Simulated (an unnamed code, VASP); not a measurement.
# Two plane-wave programs on YV2ClO5

```
Y Cl V O
1.0
     3.85672    0.00000    0.00000
     0.00000    3.83725    0.00000
     0.00000    0.00000    7.41790
Y Cl V O
1 1 2 5
Direct
  0.00000 0.00000 0.50000
  0.00000 0.00000 0.00000
  0.50000 0.50000 0.26399
  0.50000 0.50000 0.73601
  0.50000 0.50000 0.00000
  0.50000 0.00000 0.31370
  0.50000 0.00000 0.68630
  0.00000 0.50000 0.31270
  0.00000 0.50000 0.68730
```

The cell was built by a generator and needn't be a form met in nature.

Alike in both runs: task single point; functional r2SCAN; k mesh 5 × 5 × 3; occupations fermi-dirac, width 0.0327 eV; no spin polarisation.

|  | VASP | unnamed code |
| --- | --- | --- |
| version | VASP 6.6.1 | unnamed code |
| potentials or method | VASP PAW PBE potentials, release 64 (Y_sv, Cl, V_sv, O) | PAW plane waves |
| plane-wave cutoff (eV) | 520 | 500 |
| valence electrons in the cell | 74 | 74 |

The unnamed code gave:

```
gap on the k mesh at the Fermi level (eV)       : none
pressure (GPa)                                  : -9.0
largest component of the traceless stress (GPa) : 3.26
rms of the force components (eV/Å)              : 0.992
```

Task: Estimate VASP's values.

Result: gap on the k mesh at the Fermi level (eV): none; pressure (GPa): -8.6; largest component of the traceless stress (GPa): 3.48; rms of the force components (eV/Å): 0.989.

Atom by atom the forces differ by 0.005 eV/Å (rms over components). A gap of «none» marks a metal or a gap that the smearing closes. The functional is the same, so the differences come from potentials, cutoffs and numerics.

Caveats: the PAW data sets were made with another functional, which shifts forces and pressure a little (VASP); the run has no spin polarisation; semilocal functionals often make such compounds metallic where correlation or magnetic order opens a gap, which also shifts bond lengths. With open d or f shells a metallic result of r2SCAN can be an artefact of self-interaction; +U or a hybrid may open a gap.
